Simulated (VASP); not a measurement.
Level of theory: PBE GGA, VASP's PBE PAW potentials (set 64) (plane waves; VASP).

VASP ran on this input.

### POSCAR
```
SiMo3
1
    4.8637850000     0.0000000000     0.0000000000
    0.0000000000     4.8637850000     0.0000000000
    0.0000000000     0.0000000000     4.8637850000
Si Mo
2 6
Direct
  0.4985720000   0.4966530000   0.5040520000
 -0.0040940000   0.0005200000   0.0021880000
 -0.0052820000   0.5035400000   0.2524280000
  0.0005940000   0.5042600000   0.7459720000
  0.2521730000  -0.0083890000   0.4942050000
  0.7489270000  -0.0005050000   0.4935830000
  0.5064090000   0.2491080000   0.0085560000
  0.5027000000   0.7548140000  -0.0009830000
```

INCAR:
```
# general
SYSTEM =SiMo3
PREC   =Accurate
ENCUT  =300
LREAL  =.FALSE.
LASPH  =.TRUE.

# electronic loop
EDIFF  =1E-6
NELM   =100
ALGO   =Normal
LMAXMIX=4

# smearing
ISMEAR =0
SIGMA  =0.05

# functional
GGA    =PE

# ions
IBRION =2
NSW    =50
ISIF   =2
EDIFFG =-0.03

# output
LWAVE  =.FALSE.
LCHARG =.FALSE.
```

KPOINTS:
```
Automatic mesh
0
Gamma
5 5 5
0.5 0.5 0.5
```

POTCAR, in this order: Si Mo_sv (PBE.64 set). Program: vasp_std.

Q: Estimate the energy per atom (σ→0), band gap (on the k-mesh).

A: 
The energy per atom (σ→0) is -9.859 eV/atom and the band gap (on the k-mesh) comes out as none (metal, semimetal or under 0.01 eV).

File OSZICAR:
```
...
DAV:   2    -0.788754737751E+02   -0.74592E-06   -0.80137E-06  7918   0.162E-02
   9 F= -.78875474E+02 E0= -.78872707E+02  d E =-.226891E-03
       N       E                     dE             d eps       ncg     rms          rms(c)
DAV:   1    -0.788753460492E+02    0.12698E-03   -0.59328E-02  6944   0.161E+00    0.334E-02
DAV:   2    -0.788755372586E+02   -0.19121E-03   -0.19660E-03  7908   0.252E-01    0.163E-02
DAV:   3    -0.788755388189E+02   -0.15602E-05   -0.40411E-05  9221   0.277E-02    0.897E-03
DAV:   4    -0.788755388531E+02   -0.34248E-07   -0.48824E-06  6711   0.154E-02
  10 F= -.78875539E+02 E0= -.78872772E+02  d E =-.650781E-04
```

The structure comes from a computed database's SiMo3 entry; how it stands against other phases isn't given here. In the starting cell atoms are displaced from their ideal sites. This run relaxes the ions in a fixed cell. The run is one of a series of settings (EDIFFG = -0.03, IBRION = 2, NSW = 50 against the base run), some of them coarse on purpose.
